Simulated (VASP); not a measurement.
# LuSb (CsCl type) (Pm-3m) in VASP: further runs, part 2 of 2

VASP 6.6.1. Earlier steps stand in the parts before.

## 4. Single point, PBEsol

This run uses another cell than the first one, of 24.89 Å³/atom, 1.053 times its volume.

File INCAR:

```
ALGO = Normal
EDIFF = 1E-6
ENCUT = 520
GGA = PS
ISIF = 2
ISMEAR = -1
LASPH = True
LCHARG = False
LREAL = False
LWAVE = False
NBANDS = 22
NELM = 100
PREC = Accurate
SIGMA = 0.05
```

File KPOINTS:

```
k-points
0
Gamma
  11 11 11
```

File POSCAR:

```
LuSb
1.0
    3.6786589106      0.0000000000      0.0000000000
    0.0000000000      3.6786589106      0.0000000000
    0.0000000000      0.0000000000      3.6786589106
Lu Sb
1 1
Direct
    0.0000000000      0.0000000000      0.0000000000
    0.5000000000      0.5000000000      0.5000000000
```

Potentials or basis: VASP PAW PBE potentials, release 64 (Lu, Sb).

The run is started by

```
$ cat potpaw_PBE.64/Lu/POTCAR potpaw_PBE.64/Sb/POTCAR > POTCAR
$ mpirun -np 1 vasp_std > vasp.out
```

OUTCAR:

```text
EDIFF = 1E-6
   ENCUT = 520
   GGA = PS
   ISIF = 2
   ISMEAR = -1
   LASPH = True
   LREAL = False
   NELM = 100
   PREC = Accurate

 ion  position               nearest neighbor table
   1  0.000  0.000  0.000-   2 3.19   2 3.19   2 3.19   2 3.19   2 3.19   2 3.19   2 3.19   2 3.19

   2  0.500  0.500  0.500-   1 3.19   1 3.19   1 3.19   1 3.19   1 3.19   1 3.19   1 3.19   1 3.19

  LATTYP: Found a simple cubic cell.
 ALAT       =     3.6786589106

  Lattice vectors:

 A1 = (   3.6786589106,   0.0000000000,   0.0000000000)
 A2 = (   0.0000000000,   3.6786589106,   0.0000000000)
 A3 = (   0.0000000000,   0.0000000000,   3.6786589106)

Analysis of symmetry for initial positions (statically):
=====================================================================
 Subroutine PRICEL returns:
 Original cell was already a primitive cell.

 Routine SETGRP: Setting up the symmetry group for a
 simple cubic supercell.

 Subroutine GETGRP returns: Found 48 space group operations
 (whereof 48 operations were pure point group operations)
 out of a pool of 48 trial point group operations.

The static configuration has the point symmetry O_h .

Analysis of symmetry for dynamics (positions and initial velocities):
=====================================================================
 Subroutine PRICEL returns:
 Original cell was already a primitive cell.

 Routine SETGRP: Setting up the symmetry group for a
 simple cubic supercell.

 Subroutine GETGRP returns: Found 48 space group operations
 (whereof 48 operations were pure point group operations)
 out of a pool of 48 trial point group operations.

The dynamic configuration has the point symmetry O_h .

 Subroutine INISYM returns: Found 48 space group operations
 (whereof 48 operations are pure point group operations),
[... 102 lines left out ...]
   ISIF   =      2    stress and relaxation
   ISYM   =      2    0-nonsym 1-usesym 2-fastsym
   POTIM  = 0.5000    time-step for ionic-motion
   TEBEG  =    0.0;   TEEND  =   0.0 temperature during run
   PSTRESS=    0.0 pullay stress
   NELECT =      30.0000    total number of electrons
   NUPDOWN=      -1.0000    fix difference up-down
   EMIN   =  10.00;   EMAX   =-10.00  energy-range for DOS
   EFERMI =   0.00;   METHOD = LEGACY
   ISMEAR =    -1;   SIGMA  =   0.05  broadening in eV -4-tet -1-fermi 0-gaus
   EFERMI_NEDOS =   21; number of points for ismear=-14 and -15
   IALGO  =     38    algorithm
   IMIX   =      4    mixing-type and parameters
     AMIX     =   0.40;   BMIX     =  1.00
     AMIX_MAG =   1.60;   BMIX_MAG =  1.00
  volume/ion in A,a.u.               =      24.89       167.97
  Fermi-wavevector in a.u.,A,eV,Ry     =   1.382799  2.613111 26.016150  1.912133
  Thomas-Fermi vector in A             =   2.507457
   LORBIT       =      0    0 simple, 1 ext, 2 COOP (PROOUT), +10 PAW based schemes
   GGA     = PS    functional components
   LHFCALC =     F    Hartree Fock is set to
   AEXX    =    0.0000 exact exchange contribution
   IVDW    =     0    specifies the selected vdW correction
   LEPSILON=     F    determine dielectric tensor
   LRPA    =     F    only Hartree local field effects (RPA)
 non-spin polarized calculation
  energy-cutoff  :      520.00
  volume of cell :       49.78
 maximum number of plane-waves:      1357
 NGX is ok and might be reduce to    28
   NGX = 13   NGY = 13   NGZ = 13

 number of electron      29.9999982 magnetization

 Free energy of the ion-electron system (eV)
  ---------------------------------------------------
  ext. energy  EPLUGINS =         0.00000000
  ---------------------------------------------------
  free energy    TOTEN  =       -10.91781680 eV

  energy without entropy =      -10.90531140  energy(sigma->0) =      -10.91156410

 E-fermi :   6.2114     XC(G=0): -11.0921

 val. band max:        6.2002095935   @ k =   0.1818   0.1818   0.0000
 cond. band min:       6.2323530270   @ k =   0.4545   0.2727   0.0000
 fundamental gap:      0.0321434335
 Fermi energy:         6.2113590593

 k-point     1 :       0.0000    0.0000    0.0000
  band No.  band energies     occupation
      1     -50.4363      2.00000
      2     -21.0471      2.00000
      3     -21.0471      2.00000
      4     -21.0471      2.00000
      5      -5.1436      2.00000
      6       0.8401      2.00000
[... 589 lines left out ...]
     21      13.1806      0.00000
     22      13.2884      0.00000

 [... further k-points ...]
[... 5 lines left out ...]
  --------------------------------------------------------------------------------------
  -------------------------------------------------------------------------------------
  Total        0.1148460      0.1148460      0.1148460     -0.0000000      0.0000000      0.0000000
  in kB        3.6962220      3.6962220      3.6962220     -0.0000000      0.0000000      0.0000000
  external PRESSURE =       3.6962220 kB  Pullay stress =       0.0000000 kB

 VOLUME and BASIS-vectors are now :
 -----------------------------------------------------------------------------
  energy-cutoff  :      520.00
  volume of cell :       49.78
      direct lattice vectors                 reciprocal lattice vectors
     3.678658911  0.000000000  0.000000000     0.271838195  0.000000000  0.000000000
     0.000000000  3.678658911  0.000000000     0.000000000  0.271838195  0.000000000
     0.000000000  0.000000000  3.678658911     0.000000000  0.000000000  0.271838195

 POSITION                                       TOTAL-FORCE (eV/Angst)
 -----------------------------------------------------------------------------------
      0.00000      0.00000      0.00000         0.000000      0.000000      0.000000
      1.83933      1.83933      1.83933         0.000000      0.000000      0.000000
 -----------------------------------------------------------------------------------
    total drift:                               -0.000000     -0.000000     -0.000000

  FREE ENERGIE OF THE ION-ELECTRON SYSTEM (eV)
  ---------------------------------------------------
  free  energy   TOTEN  =       -10.9178167958 eV

  energy  without entropy=      -10.9053113997  energy(sigma->0) =      -10.91156410
```

OSZICAR:

```text
N       E                     dE             d eps       ncg     rms          rms(c)
DAV:   1     0.135922566731E+03    0.13592E+03   -0.11809E+04  3268   0.418E+03
DAV:   2     0.724696064217E-01   -0.13585E+03   -0.13069E+03  2860   0.480E+02
DAV:   3    -0.106721762291E+02   -0.10745E+02   -0.10586E+02  2880   0.832E+01
DAV:   4    -0.111325179962E+02   -0.46034E+00   -0.45792E+00  3546   0.154E+01
DAV:   5    -0.111420514459E+02   -0.95334E-02   -0.95316E-02  2992   0.216E+00    0.560E+00
DAV:   6    -0.109447533161E+02    0.19730E+00   -0.41072E-01  3630   0.213E+01    0.291E+00
DAV:   7    -0.109215769005E+02    0.23176E-01   -0.13297E-01  3460   0.254E+00    0.874E-01
DAV:   8    -0.109178609853E+02    0.37159E-02   -0.15873E-02  3678   0.177E+00    0.150E-01
DAV:   9    -0.109177792717E+02    0.81714E-04   -0.12598E-03  3922   0.705E-01    0.807E-02
DAV:  10    -0.109178275436E+02   -0.48272E-04   -0.34690E-04  3618   0.259E-01    0.257E-02
DAV:  11    -0.109178161588E+02    0.11385E-04   -0.45935E-05  3672   0.850E-02    0.580E-03
DAV:  12    -0.109178167958E+02   -0.63692E-06   -0.58172E-06  3568   0.226E-02
   1 F= -.10917817E+02 E0= -.10911564E+02  d E =-.125054E-01
```

stdout:

```text
POSCAR found type information on POSCAR LuSb
 POSCAR found :  2 types and       2 ions
 scaLAPACK will be used
 -----------------------------------------------------------------------------
|                                                                             |
|                                                                             |
|     You enforced a specific xc type in the INCAR file but a different       |
|     I HOPE YOU KNOW WHAT YOU ARE DOING!                                     |
|                                                                             |
 -----------------------------------------------------------------------------

 LDA part: xc-table for (Slater+PW92), standard interpolation
 POSCAR, INCAR and KPOINTS ok, starting setup
 FFT: planning ... GRIDC
 FFT: planning ... GRID_SOFT
 FFT: planning ... GRID
 WAVECAR not read
 entering main loop
```

Run time: 39 s. Hardware: 1 thread of Intel Xeon Platinum 8259CL at 2.50GHz (Skylake/Cascade Lake), shared host; peak memory 0.21 GiB.

Results:

| Property | Result |
| --- | --- |
| Free energy | -10.9178 eV |
| Pressure | 0.4 GPa |
| Band gap on the k mesh | zero (band 15 reaches 6.63 eV, above the bottom of band 16 at 5.67 eV) |

Caveat: the PAW data sets were made with another functional, which shifts forces and pressure a little; spin-orbit coupling is left out, which moves the levels of the heavy elements.
